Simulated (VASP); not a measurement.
Level of theory: PBE GGA with D3 dispersion (zero damping), VASP's PBE PAW potentials (set 64) (plane waves; VASP 6.6.1).

VASP input:

**INCAR**
```
ALGO = Normal
EDIFF = 1E-7
EDIFFG = -0.01
ENCUT = 520
GGA = PE
IBRION = 2
ISIF = 4
ISMEAR = 0
IVDW = 11
LASPH = .True.
LCHARG = .False.
LMAXMIX = 4
LREAL = .False.
LWAVE = .False.
NELM = 100
NSW = 30
PREC = Accurate
SIGMA = 0.05
SYSTEM = Mg3Sb2
```

KPOINTS:
```
Automatic mesh
0
G
  6 6 3
```

POSCAR:
```
Mg3Sb2
1
    2.2528105274    -3.9019824496     0.0000000000
    2.2528105274     3.9019824496     0.0000000000
    0.0000000000     0.0000000000     7.1282994268
Mg Sb
3 2
Direct
  0.0000000000   0.0000000000   1.0000000000
  0.3333330000   0.6666670000   0.6324100700
  0.6666670000   0.3333330000   0.3675899300
  0.3333330000   0.6666670000   0.2253439160
  0.6666670000   0.3333330000   0.7746560840
```

POTCAR, in this order: Mg Sb (PBE.64 set). Program: vasp_std.

Unless said otherwise, spin-orbit coupling is left out, though it shifts the bands of the heavy elements here.

Problem. Predict the energy per atom (σ→0), dispersion energy, band gap (on the k-mesh).

Solution. 
```yaml
energy per atom (σ→0): -3.171 eV/atom
dispersion_energy: -1.304 eV
band gap (on the k-mesh): 0.17 eV
```

File OSZICAR:
```
...
DAV:   5    -0.145507223724E+02    0.22897E-08   -0.67926E-08   264   0.179E-03
   5 F= -.15854984E+02 E0= -.15854964E+02  d E =-.121084E-03
       N       E                     dE             d eps       ncg     rms          rms(c)
DAV:   1    -0.145508129312E+02   -0.90557E-04   -0.51322E-04   432   0.140E-01    0.919E-03
DAV:   2    -0.145508097311E+02    0.32001E-05   -0.14918E-05   492   0.273E-02    0.511E-03
DAV:   3    -0.145508078353E+02    0.18959E-05   -0.42101E-06   492   0.111E-02    0.100E-03
DAV:   4    -0.145508078097E+02    0.25614E-07   -0.40637E-07   420   0.403E-03
   6 F= -.15855002E+02 E0= -.15854981E+02  d E =-.138468E-03
```

The compound is Mg3Sb2 in the a-la2o3 structure. This cell is one point of a volume scan, at 0.97 of the reference volume. Symmetry was kept, so distortions that lower it aren't found.
